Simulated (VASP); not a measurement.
All values below come from r2SCAN meta-GGA with spin-orbit coupling, VASP's PBE PAW potentials (set 64) (plane waves; VASP).

The input files of a VASP run:

File KPOINTS_OPT:
```
k-points along high-symmetry lines
8
Line-mode
Reciprocal
  0.000000   0.000000   0.000000 ! GAMMA
  0.500000   0.000000   0.500000 ! X

  0.500000   0.000000   0.500000 ! X
  0.625000   0.250000   0.625000 ! U

  0.375000   0.375000   0.750000 ! K
  0.000000   0.000000   0.000000 ! GAMMA

  0.000000   0.000000   0.000000 ! GAMMA
  0.500000   0.500000   0.500000 ! L

  0.500000   0.500000   0.500000 ! L
  0.500000   0.250000   0.750000 ! W

  0.500000   0.250000   0.750000 ! W
  0.500000   0.000000   0.500000 ! X
```

INCAR:
```
SYSTEM = Ti
PREC = Accurate
ENCUT = 400
EDIFF = 1E-6
NELM = 100
ALGO = Normal
LREAL = .FALSE.
LASPH = .TRUE.
ISMEAR = 0
SIGMA = 0.05
METAGGA = R2SCAN
LMIXTAU = .TRUE.
LMAXMIX = 4
LWAVE = .FALSE.
LCHARG = .FALSE.
LSORBIT = .TRUE.
MAGMOM = 0 0 0
GGA_COMPAT = .FALSE.
```

File KPOINTS:
```
Regular mesh
0
gamma
14 14 14
0 0 0
```

File POSCAR:
```
Ti
1
    0.0000000000     2.0545750000     2.0545750000
    2.0545750000     0.0000000000     2.0545750000
    2.0545750000     2.0545750000     0.0000000000
Ti
1
Direct
  0.0000000000   0.0000000000   0.0000000000
```

POTCAR, in this order: Ti_sv (PBE.64 set). Program: vasp_ncl.

What VASP printed:

OUTCAR:
```
 ion  position               nearest neighbor table
   1  0.000  0.000  0.000-
  LATTYP: Found a face centered cubic cell.
 ALAT       =     4.1091500000
 Subroutine PRICEL returns:
 Original cell was already a primitive cell.
 Subroutine GETGRP returns: Found 48 space group operations
The static configuration has the point symmetry O_h .
The dynamic configuration has the point symmetry O_h .
The overall configuration has the point symmetry O_h .
 Subroutine INISYM returns: Found 48 space group operations
 Subroutine IBZKPT returns following result:
 Found    104 irreducible k-points:

 Following reciprocal coordinates:
            Coordinates               Weight
  0.000000  0.000000  0.000000      1.000000
  0.071429  0.000000  0.000000      8.000000
  0.142857  0.000000  0.000000      8.000000
  0.214286  0.000000  0.000000      8.000000
  0.285714  0.000000  0.000000      8.000000
  0.357143  0.000000  0.000000      8.000000
  0.428571  0.000000  0.000000      8.000000
  0.500000  0.000000  0.000000      4.000000
  0.071429  0.071429  0.000000      6.000000
  0.142857  0.071429  0.000000     24.000000
  0.214286  0.071429  0.000000     24.000000
  0.285714  0.071429  0.000000     24.000000
  0.357143  0.071429  0.000000     24.000000
  0.428571  0.071429  0.000000     24.000000
  0.500000  0.071429  0.000000     24.000000
 -0.428571  0.071429  0.000000     24.000000
 -0.357143  0.071429  0.000000     24.000000
 -0.285714  0.071429  0.000000     24.000000
 -0.214286  0.071429  0.000000     24.000000
 -0.142857  0.071429  0.000000     24.000000
 -0.071429  0.071429  0.000000     12.000000
  0.142857  0.142857  0.000000      6.000000
  0.214286  0.142857  0.000000     24.000000
  0.285714  0.142857  0.000000     24.000000
  0.357143  0.142857  0.000000     24.000000
  0.428571  0.142857  0.000000     24.000000
  0.500000  0.142857  0.000000     24.000000
 -0.428571  0.142857  0.000000     24.000000
 -0.357143  0.142857  0.000000     24.000000
 -0.285714  0.142857  0.000000     24.000000
 -0.214286  0.142857  0.000000     24.000000
 -0.142857  0.142857  0.000000     12.000000
  0.214286  0.214286  0.000000      6.000000
  0.285714  0.214286  0.000000     24.000000
  0.357143  0.214286  0.000000     24.000000
  0.428571  0.214286  0.000000     24.000000
  0.500000  0.214286  0.000000     24.000000
 -0.428571  0.214286  0.000000     24.000000
 -0.357143  0.214286  0.000000     24.000000
 -0.285714  0.214286  0.000000     24.000000
   k-points           NKPTS =    104   k-points in BZ     NKDIM =    104   number of bands    NBANDS=     20
   number of dos      NEDOS =    301   number of ions     NIONS =      1
   total plane-waves  NPLWV =   8000
   dimension x,y,z NGX =    20 NGY =   20 NGZ =   20
   dimension x,y,z NGXF=    40 NGYF=   40 NGZF=   40
   ions per type =               1
   PREC   = accura    normal or accurate (medium, high low for compatibility)
   ISTART =      0    job   : 0-new  1-cont  2-samecut
   ICHARG =      2    charge: 1-file 2-atom 10-const
   ISPIN  =      1    spin polarized calculation?
   LNONCOLLINEAR =      T non collinear calculations
   LSORBIT =      T    spin-orbit coupling
   INIWAV =      1    electr: 0-lowe 1-rand  2-diag
   ENCUT  =  400.0 eV  29.40 Ry    5.42 a.u.   4.74  4.74  4.74*2*pi/ulx,y,z
   NELM   =    100;   NELMIN=  2; NELMDL= -5     # of ELM steps
   EDIFF  = 0.1E-05   stopping-criterion for ELM
   LREAL  =      F    real-space projection
   NLSPLINE    = F    spline interpolate recip. space projectors
   LMAXMIX     =    4 max onsite mixed and CHGCAR
...
```

**OSZICAR**
```
       N       E                     dE             d eps       ncg     rms          rms(c)
DAV:   1     0.114920221850E+03    0.11492E+03   -0.55152E+03  4160   0.129E+03
DAV:   2    -0.457020690118E+01   -0.11949E+03   -0.11726E+03  4424   0.394E+02
DAV:   3    -0.167839724102E+02   -0.12214E+02   -0.12058E+02  7584   0.112E+02
DAV:   4    -0.171980859183E+02   -0.41411E+00   -0.41254E+00  4700   0.185E+01
DAV:   5    -0.172138324331E+02   -0.15747E-01   -0.15745E-01  5756   0.276E+00    0.102E+01
DAV:   6    -0.127774988853E+02    0.44363E+01   -0.11385E+01  4956   0.516E+01    0.127E+00
DAV:   7    -0.130040861346E+02   -0.22659E+00   -0.20095E+00  5284   0.159E+01    0.213E+00
DAV:   8    -0.129922422525E+02    0.11844E-01   -0.53905E-02  4752   0.243E+00    0.218E+00
DAV:   9    -0.125653365362E+02    0.42691E+00   -0.36077E-01  4632   0.857E+00    0.190E+00
DAV:  10    -0.128265259488E+02   -0.26119E+00   -0.57322E-01  4248   0.810E+00    0.238E+00
DAV:  11    -0.128828738913E+02   -0.56348E-01   -0.22976E-01  5536   0.644E+00    0.467E+00
DAV:  12    -0.128772922895E+02    0.55816E-02   -0.31291E-02  4528   0.224E+00    0.633E+00
DAV:  13    -0.128596648017E+02    0.17627E-01   -0.17849E-01  4160   0.526E+00    0.190E+00
DAV:  14    -0.128744643145E+02   -0.14800E-01   -0.34575E-02  4872   0.195E+00    0.319E-01
DAV:  15    -0.128773761341E+02   -0.29118E-02   -0.52383E-03  4208   0.101E+00    0.245E-01
DAV:  16    -0.128774679841E+02   -0.91850E-04   -0.89427E-04  5276   0.268E-01    0.218E-01
DAV:  17    -0.128766057593E+02    0.86222E-03   -0.69994E-04  4836   0.291E-01    0.329E-02
DAV:  18    -0.128768394245E+02   -0.23367E-03   -0.12903E-04  4372   0.154E-01    0.490E-02
DAV:  19    -0.128767994270E+02    0.39997E-04   -0.41714E-05  5164   0.830E-02    0.365E-02
DAV:  20    -0.128768239834E+02   -0.24556E-04   -0.19061E-05  4224   0.556E-02    0.647E-03
DAV:  21    -0.128768094224E+02    0.14561E-04   -0.11046E-06  3696   0.128E-02    0.209E-03
DAV:  22    -0.128768154599E+02   -0.60375E-05   -0.20322E-07  2088   0.464E-03    0.268E-03
DAV:  23    -0.128768135432E+02    0.19166E-05   -0.90238E-08  2092   0.409E-03    0.868E-04
DAV:  24    -0.128768139376E+02   -0.39433E-06   -0.31961E-08  2084   0.243E-03
   1 F= -.12876814E+02 E0= -.12875771E+02  d E =-.208599E-02  mag=     0.0000     0.0000     0.0000
       N       E                     dE             ncg
```

### OUTCAR
```
------------------------ aborting loop because EDIFF is reached ----------------------------------------
  FORCE on cell =-STRESS in cart. coord.  units (eV):
  Direction    XX          YY          ZZ          XY          YZ          ZX
  --------------------------------------------------------------------------------------
  Total        0.0100966      0.0100966      0.0100966      0.0000000     -0.0000000      0.0000000
  in kB        0.9325918      0.9325918      0.9325918      0.0000000     -0.0000000      0.0000000
  external PRESSURE =       0.9325918 kB  Pullay stress =       0.0000000 kB
  volume of cell :       17.35
      direct lattice vectors                 reciprocal lattice vectors
     0.000000000  2.054575000  2.054575000    -0.243359332  0.243359332  0.243359332
     2.054575000  0.000000000  2.054575000     0.243359332 -0.243359332  0.243359332
     2.054575000  2.054575000  0.000000000     0.243359332  0.243359332 -0.243359332
 POSITION                                       TOTAL-FORCE (eV/Angst)
 -----------------------------------------------------------------------------------
      0.00000      0.00000      0.00000         0.000000     -0.000000      0.000000
 -----------------------------------------------------------------------------------
    total drift:                               -0.000000     -0.000000     -0.000000
  FREE ENERGIE OF THE ION-ELECTRON SYSTEM (eV)
  ---------------------------------------------------
  free  energy   TOTEN  =       -12.8768139376 eV

  energy  without entropy=      -12.8747279428  energy(sigma->0) =      -12.87577094

 Ion:    1  E_soc:     -0.0106414
```
(Selected blocks of OUTCAR.)

The structure comes from a computed database's Ti entry (Fm-3m); how it stands against other phases isn't given here. The cell was not relaxed at this level.
